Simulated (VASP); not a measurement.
Calculation: PBEsol GGA, VASP's PBE PAW potentials (set 64) (plane waves; VASP 6.6.1).

The input files of a VASP run:

INCAR:
```
EDIFF=1E-7
LMAXMIX=4
LEFG=T
PREC=Accurate
ISMEAR=-5   # tetrahedra, Bloechl
LORBIT=11
LREAL=F   # projection in real space or not
GGA=PS
ENCUT=400
NEDOS=601
ISIF=2   # forces and stress, cell fixed
SYSTEM=Te
NELM=100
LWAVE=F
ALGO=Normal   # blocked Davidson
LASPH=T   # aspherical one-centre terms
LCHARG=T
```

### KPOINTS
```
Automatic mesh
0
Gamma
7 7 4
0 0 0
```

POSCAR:
```
Te
4.3285990
  0.9999999675   0.0000000000   0.0000000000
 -0.4999999838   0.8660253015   0.0000000000
  0.0000000000   0.0000000000   1.3784848264
Te
3
Cart
  0.2809590932   0.0000000000   0.2297479306
 -0.1404795466   0.2433176913   1.1487368958
  0.3595204372   0.6227076102   0.6892424132
```

POTCAR, in this order: Te (PBE.64 set). Program: vasp_std.

Problem. What does the run give for the energy per atom (σ→0)?

Solution. 
```
Quantity                       Result
---------------------  --------------
energy per atom (σ→0)  -3526 meV/atom
```

OSZICAR:
```
...
DAV:   7    -0.105770060164E+02    0.63693E-02   -0.28358E-02   778   0.112E+00    0.257E-01
DAV:   8    -0.105765605478E+02    0.44547E-03   -0.48035E-03   743   0.448E-01    0.120E-01
DAV:   9    -0.105765775734E+02   -0.17026E-04   -0.13047E-04   918   0.894E-02    0.756E-02
DAV:  10    -0.105765782693E+02   -0.69584E-06   -0.12537E-05   844   0.257E-02    0.971E-03
DAV:  11    -0.105765767616E+02    0.15077E-05   -0.42100E-06   803   0.132E-02    0.408E-03
DAV:  12    -0.105765768725E+02   -0.11096E-06   -0.42875E-07   798   0.432E-03    0.163E-03
DAV:  13    -0.105765768354E+02    0.37122E-07   -0.58148E-08   469   0.173E-03
   1 F= -.10576577E+02 E0= -.10576577E+02  d E =0.000000E+00
```

The structure comes from a measured Te entry (P3_221) of the Crystallography Open Database, whose conditions weren't checked. It was relaxed first.
